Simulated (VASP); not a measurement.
# Puckered GeS monolayer in VASP, part 2 of 3

How does puckered GeS monolayer behave as a surface?

VASP 6.6.1; PBE with D3(BJ); plane waves and PAW (Ge, S).

So far. Step 2 (Surface relaxation): The run ended after 13 ionic steps, 0.032 eV below its first step, once forces and stress met EDIFFG = -0.02.

### 3. Vacuum level and density of states

A static run writes the electrostatic potential without exchange and correlation (LVHAR), which is flat in the vacuum and gives the level to count from. The dipole correction cancels the field that unlike faces would set up across the vacuum.

INCAR reads:

```
SYSTEM = GeS
PREC = Normal
ENCUT = 340
EDIFF = 1E-06
NELM = 120
ISMEAR = -1
SIGMA = 0.05
LREAL = .FALSE.
ALGO = Fast
GGA = PE
IVDW = 12
NBANDS = 24
LORBIT = 11
LWAVE = .FALSE.
LCHARG = .TRUE.
IDIPOL = 3
LDIPOL = .TRUE.
DIPOL = 0.5 0.5 0.5
LVHAR = .TRUE.
LVACPOTAV = .TRUE.
LELF = .TRUE.
NEDOS = 1500
```

POSCAR reads:

```
GeS
1.0
    4.2594519951      0.0000000000      0.0000000000
    0.0000000000      3.7061558040      0.0000000000
    0.0000000000      0.0000000000     20.4400000000
Ge S
2 2
Direct
    0.0559060576      0.0000000000      0.4375605203
    0.5559060576      0.5000000000      0.5624394797
    0.4440939424      0.5000000000      0.4466891669
    0.9440939424      0.0000000000      0.5533108331
```

KPOINTS reads:

```
Automatic mesh
0
Gamma
8 8 1
0 0 0
```

The projector-augmented-wave data sets are Ge and S (PBE family, release 64).

Started as:

```bash
mpirun -np 2 vasp_std
```

The program printed:

```text
[banner, memory and clock lines left out]
running    2 mpi-ranks, on    1 nodes
 distrk:  each k-point on    2 cores,    1 groups
 distr:  one band on    1 cores,    2 groups

 POSCAR found type information on POSCAR GeS
 POSCAR found :  2 types and       4 ions
 LDA part: xc-table for (Slater+PW92), standard interpolation
 POSCAR, INCAR and KPOINTS ok, starting setup
 FFT: planning ... GRIDC
 FFT: planning ... GRID_SOFT
 FFT: planning ... GRID
 WAVECAR not read
 entering main loop
       N       E                     dE             d eps       ncg     rms          rms(c)
DAV:   1     0.106747709227E+03    0.10675E+03   -0.48458E+03  1200   0.418E+02
DAV:   2    -0.260892260083E+01   -0.10936E+03   -0.10209E+03  1688   0.104E+02
DAV:   3    -0.182383741012E+02   -0.15629E+02   -0.15412E+02  1592   0.429E+01
DAV:   4    -0.186655755923E+02   -0.42720E+00   -0.42681E+00  1488   0.877E+00
DAV:   5    -0.186746623958E+02   -0.90868E-02   -0.90865E-02  1704   0.124E+00    0.875E+00
RMM:   6    -0.181842507761E+02    0.49041E+00   -0.64296E-01  1482   0.241E+00    0.576E+00
RMM:   7    -0.181610785778E+02    0.23172E-01   -0.22982E-01  1551   0.163E+00    0.140E+00
RMM:   8    -0.181451522840E+02    0.15926E-01   -0.30230E-02  1533   0.684E-01    0.176E-01
RMM:   9    -0.181434069223E+02    0.17454E-02   -0.29875E-03  1636   0.266E-01    0.845E-02
RMM:  10    -0.181422744689E+02    0.11325E-02   -0.15856E-03  1589   0.150E-01    0.635E-02
RMM:  11    -0.181423748473E+02   -0.10038E-03   -0.42211E-04  1643   0.821E-02    0.674E-02
RMM:  12    -0.181429424642E+02   -0.56762E-03   -0.32148E-04  1614   0.593E-02    0.521E-02
RMM:  13    -0.181433157184E+02   -0.37325E-03   -0.66636E-05  1682   0.318E-02    0.270E-02
RMM:  14    -0.181436045924E+02   -0.28887E-03   -0.33707E-05  1683   0.192E-02    0.417E-03
RMM:  15    -0.181437468036E+02   -0.14221E-03   -0.84092E-06  1626   0.102E-02    0.311E-03
RMM:  16    -0.181438006272E+02   -0.53824E-04   -0.60888E-06  1590   0.727E-03    0.338E-03
RMM:  17    -0.181438219972E+02   -0.21370E-04   -0.17740E-06  1474   0.389E-03    0.323E-03
RMM:  18    -0.181438401854E+02   -0.18188E-04   -0.12314E-06  1480   0.316E-03    0.269E-03
RMM:  19    -0.181438468730E+02   -0.66876E-05   -0.22606E-07  1398   0.156E-03    0.128E-03
RMM:  20    -0.181438508086E+02   -0.39356E-05   -0.60965E-08  1254   0.878E-04    0.513E-04
RMM:  21    -0.181438526357E+02   -0.18271E-05   -0.43140E-08  1247   0.858E-04    0.192E-04
RMM:  22    -0.181438528244E+02   -0.18871E-06   -0.18916E-09  1022   0.569E-04
|                                                                             |
|           W    W    AA    RRRRR   N    N  II  N    N   GGGG   !!!           |
|           W    W   A  A   R    R  NN   N  II  NN   N  G    G  !!!           |
|           W    W  A    A  R    R  N N  N  II  N N  N  G       !!!           |
|           W WW W  AAAAAA  RRRRR   N  N N  II  N  N N  G  GGG   !            |
|           WW  WW  A    A  R   R   N   NN  II  N   NN  G    G                |
|           W    W  A    A  R    R  N    N  II  N    N   GGGG   !!!           |
|                                                                             |
|     Did not find any points to average over, which means that no vacuum     |
|     field-free region was found. Please increase the size of  your cell     |
|     in the dimension of the dipole correction to obtain accurate            |
|     workfunction values.                                                    |
|                                                                             |

   1 F= -.19025632E+02 E0= -.19025632E+02  d E =-.174118E-07
```

The job ended after 24 s (2 MPI ranks of Intel Xeon Platinum 8559C (Emerald Rapids), shared host; peak memory 0.37 GiB; 46 s of CPU time).

From OUTCAR (step 3):

```text
  LATTYP: Found a simple orthorhombic cell.
 ALAT       =     3.7061558040
 B/A-ratio  =     1.1492911309
 C/A-ratio  =     5.5151486017

 Found     25 irreducible k-points:

   k-points           NKPTS =     25   k-points in BZ     NKDIM =     25   number of bands    NBANDS=     24

   dimension x,y,z NGX =    20 NGY =   18 NGZ =   96
   dimension x,y,z NGXF=    40 NGYF=   36 NGZF=  192

   ENCUT  =  340.0 eV  24.99 Ry    5.00 a.u.   6.40  5.57 30.73*2*pi/ulx,y,z

   NELECT =      20.0000    total number of electrons

 dipolmoment           0.000000      0.000000      0.000000 electrons x Angstroem

 E-fermi :  -1.7568

 k-point     1 :       0.0000    0.0000    0.0000
  band No.  band energies     occupation
    ...
      6      -6.1661      2.00000
      7      -5.6959      2.00000
      8      -4.2986      2.00000
      9      -4.2545      2.00000
     10      -2.7142      2.00000
     11      -0.8899      0.00000
     12       0.3499      0.00000
     13       1.0570      0.00000
     14       1.7240      0.00000
     15       1.9235      0.00000
    ...

 k-point     2 :       0.1250    0.0000    0.0000
  band No.  band energies     occupation
    ...
      6      -5.8667      2.00000
      7      -5.6130      2.00000
      8      -4.2453      2.00000
      9      -3.8908      2.00000
     10      -2.9085      2.00000
     11      -0.7433      0.00000
     12       0.4754      0.00000
     13       0.6890      0.00000
     14       1.5923      0.00000
     15       1.8420      0.00000
    ...

 Edisp (eV)   -0.88178

  Total      -0.00557     0.00127     0.01695     0.00000     0.00000     0.00000
  in kB      -0.02767     0.00628     0.08415     0.00000     0.00000     0.00000
  external pressure =        0.02 kB  Pullay stress =        0.00 kB

  energy-cutoff  :      340.00
  volume of cell :      322.67
      direct lattice vectors                 reciprocal lattice vectors
     4.259451995  0.000000000  0.000000000     0.234771985  0.000000000  0.000000000
     0.000000000  3.706155804  0.000000000     0.000000000  0.269821360  0.000000000
     0.000000000  0.000000000 20.440000000     0.000000000  0.000000000  0.048923679

 POSITION                                       TOTAL-FORCE (eV/Angst)
 -----------------------------------------------------------------------------------
      0.23813      0.00000      8.94374        -0.012589      0.000000     -0.006890
      2.36786      1.85308     11.49626        -0.012589      0.000000      0.006890
      1.89160      1.85308      9.13033         0.012589      0.000000     -0.011175
      4.02132      0.00000     11.30967         0.012589      0.000000      0.011175
 -----------------------------------------------------------------------------------
    total drift:                               -0.002235      0.000000      0.000001

  FREE ENERGIE OF THE ION-ELECTRON SYSTEM (eV)
  ---------------------------------------------------
  free  energy   TOTEN  =       -19.0256322113 eV

  energy  without entropy=      -19.0256321939  energy(sigma->0) =      -19.02563220

 vacuum level on the upper side and lower side of the slab         2.293         2.293

 total charge
# of ion       s       p       d       tot
------------------------------------------
    1        1.321   0.784   0.066   2.171
    2        1.321   0.784   0.066   2.171
    3        1.353   2.340   0.000   3.693
    4        1.353   2.340   0.000   3.693
--------------------------------------------------
tot          5.349   6.248   0.131  11.727

[... 3 parts as in an earlier step ...]

[... 6 further parts left out ...]
```

Numbers from this step:

* electronic cycles: 22
* Fermi energy: -1.757 eV
* vacuum levels: 2.293, 2.293 eV
* ionisation potentials of the upper and lower face: 4.832, 4.832 eV
* electron affinities of the upper and lower face: 3.262, 3.262 eV
* gap on the k-mesh: 1.570 eV
* least direct gap on the k-mesh: 1.824 eV

The density of states has structure finer than the step of the table below, so its rows give means over 1 eV, whole bins alone (the curve runs from -12.0 to 9.44 eV). Peaks (eV: height): total 3.5: 5.52, 6.7: 5.49, 7.9: 7.88, 8.1: 6.72; Ge s -8.0: 2.19, -7.2: 1.09, -6.4: 0.471, -0.6: 0.474; Ge p 2.2: 1.02, 3.5: 1.49, 3.9: 1.21, 4.7: 1.23; S s -7.7: 0.181, -7.2: 0.317, -6.4: 0.207, 2.2: 0.163; S p -3.5: 1.53, -3.2: 1.18, -2.3: 1.56, -0.6: 1.32.

Means over bins of 0.086 eV. Density of states against energy, zero at the valence-band top; means over each step; values in states/eV/cell:

```
energy (eV)    total     Ge s     Ge p      S s     S p
        -10        0        0        0        0       0
         -9  0.00257  0.00125   1.5e-5   8.4e-6  2.8e-4
         -8     2.37     1.11   0.0317   0.0965   0.262
         -7    0.998    0.405   0.0151    0.113   0.113
         -6    0.499    0.184  0.00884   0.0858  0.0590
         -5    0.806   0.0735   0.0877   0.0343   0.201
         -4     2.46   0.0791    0.324   0.0184   0.778
         -3     2.79   0.0565    0.346   0.0222    1.02
         -2     2.55   0.0601    0.254   0.0128    1.06
         -1     2.82    0.351    0.343   0.0181   0.891
          0    0.771   0.0963   0.0720  0.00635   0.290
          1   0.0177   8.4e-5  0.00483  0.00101  7.9e-4
          2     2.04   0.0446    0.559   0.0913   0.131
          3     3.46   0.0766    0.966   0.0872   0.382
          4     3.07   0.0601    0.834   0.0401   0.461
          5     3.31   0.0471    0.638   0.0259   0.473
          6     4.28   0.0193    0.431   0.0207   0.275
          7     4.06   0.0143    0.216   0.0114   0.208
          8     5.77   0.0176    0.235   0.0155   0.140
```

Zero at the Fermi level. Planar average of the electrostatic potential against height:

```
height (Å)  planar average of the electrostatic potential (eV)
         0                                                4.05
         1                                                4.05
         2                                                4.05
         3                                                4.05
         4                                                4.05
         5                                                4.05
         6                                                4.04
         7                                                3.91
         8                                                1.46
         9                                               -12.5
        10                                               0.272
        11                                               -10.5
        12                                               -4.68
        13                                                3.55
        14                                                4.02
        15                                                4.05
        16                                                4.05
        17                                                4.05
        18                                                4.05
        19                                                4.05
        20                                                4.05
```

Density of states in the PAW spheres, an atom over height of the layer and energy from the Fermi level.

Ten even steps from '_' (0.000 states/eV) to '@' (0.721 states/eV), each cell a mean:
```
________
________
________
________
==****==
++****++
==++++==
--====--
..****..
::@@@@::
::****::
--****--
--%%%%--
--****--
..----..
..::::..
________
..____..
________
::....::
..____..
--....--
```
Columns: height of the layer (Å) from 8.9 to 11.5 (not evenly spaced); rows upwards: energy from the Fermi level (eV) from -7.9 to 0.5.

ELF in the ca plane at fractional y = 0.000, with atoms of Ge and S within 0.2 Å of it. It is the smooth field of the valence electrons, not physical close to the nuclei.

Values, 6 rows by 16 columns, each cell a mean:
```
0.00 0.00 0.00 0.00 0.00 0.28 0.81 0.96 0.76 0.73 0.59 0.76 0.19 0.01 0.00 0.00
0.00 0.00 0.00 0.00 0.00 0.02 0.22 0.46 0.26 0.44 0.72 0.39 0.04 0.00 0.00 0.00
0.00 0.00 0.00 0.00 0.00 0.00 0.01 0.03 0.04 0.09 0.20 0.06 0.01 0.00 0.00 0.00
0.00 0.00 0.00 0.00 0.00 0.00 0.03 0.14 0.16 0.05 0.08 0.03 0.00 0.00 0.00 0.00
0.00 0.00 0.00 0.00 0.01 0.05 0.40 0.71 0.53 0.37 0.64 0.39 0.04 0.00 0.00 0.00
0.00 0.00 0.00 0.00 0.01 0.30 0.85 0.95 0.76 0.77 0.79 0.81 0.21 0.09 0.00 0.00
```
Columns run along c (16.0 Å, from fractional 0.05 to 0.83 of the cell), rows up along a (4.3 Å). Atoms in or near the plane, at fractional coordinates: Ge at (0.44, 0.06), S at (0.55, 0.94).

Valence density in the ca plane at fractional y = 0.000, with atoms of Ge and S within 0.2 Å of it. It is the smooth field of the valence electrons, not physical close to the nuclei.

Values in units of 1e-1 e/Å³, 6 rows by 16 columns, each cell a mean:
```
0.0 0.0 0.0 0.0 0.0 0.0 0.5 3.1 3.1 6.4 6.9 5.1 0.2 0.0 0.0 0.0
0.0 0.0 0.0 0.0 0.0 0.0 0.2 0.9 1.1 2.3 6.1 1.9 0.1 0.0 0.0 0.0
0.0 0.0 0.0 0.0 0.0 0.0 0.1 0.3 0.5 0.6 1.1 0.5 0.1 0.0 0.0 0.0
0.0 0.0 0.0 0.0 0.0 0.0 0.1 0.8 1.1 0.5 0.5 0.3 0.0 0.0 0.0 0.0
0.0 0.0 0.0 0.0 0.0 0.0 0.4 2.4 2.4 1.7 2.9 1.0 0.1 0.0 0.0 0.0
0.0 0.0 0.0 0.0 0.0 0.0 0.8 3.1 1.9 5.9 9.3 4.2 0.2 0.0 0.0 0.0
```
Columns run along c (16.0 Å, from fractional 0.05 to 0.83 of the cell), rows up along a (4.3 Å). Atoms in or near the plane, at fractional coordinates: Ge at (0.44, 0.06), S at (0.55, 0.94).

Electrostatic potential energy in the ca plane at fractional y = 0.000, with atoms of Ge and S within 0.2 Å of it. With pseudopotentials it is smooth inside the atoms' cores, unlike the true potential.

Values in eV, 6 rows by 16 columns, each cell a mean:
```
  2   2   2   2   2   2   1 -15 -21 -13 -34 -10   2   2   2   2
  2   2   2   2   2   2   2   0  -1  -1 -13  -1   2   2   2   2
  2   2   2   2   2   2   2   2   1   1   0   1   2   2   2   2
  2   2   2   2   2   2   2   0  -1   1   1   2   2   2   2   2
  2   2   2   2   2   2   1 -15 -20  -2  -2   1   2   2   2   2
  2   2   2   2   2   2   0 -20 -19 -11 -30  -6   2   2   2   2
```
Columns run along c (16.0 Å, from fractional 0.05 to 0.83 of the cell; values clipped at the 3rd and 97th percentile), rows up along a (4.3 Å). Atoms in or near the plane, at fractional coordinates: Ge at (0.44, 0.06), S at (0.55, 0.94).

The map of layer states is cut here 0.5 eV above the Fermi level, so it leaves out the states above that.

The vacuum level lies 4.83 eV above the highest filled level at the upper face; both faces agree, as the slab has next to no dipole.

The program found no field-free point at its default tolerance, but its printed level agrees with the flat part of the planar average.

(Part 2 of 3 ends here.)

[Lines on the potential files, build, host, timing and source positions are cut from VASP's logs without a mark.]

[Logs are printed without paths, hosts, clocks, repeated set-up lines and the standing remarks that a program may print on its own settings, such as how far it seeks lower states.]

[Hosts, paths, dates, database ids (printed as entryN), source tags and the programs' standing remarks are cut or masked in the printed files.]

[Runs that stopped without an error message from VASP are left out.]

[In band tables of VASP the shares of atoms and orbitals are scaled to a sum of 1 inside the atoms' spheres.]
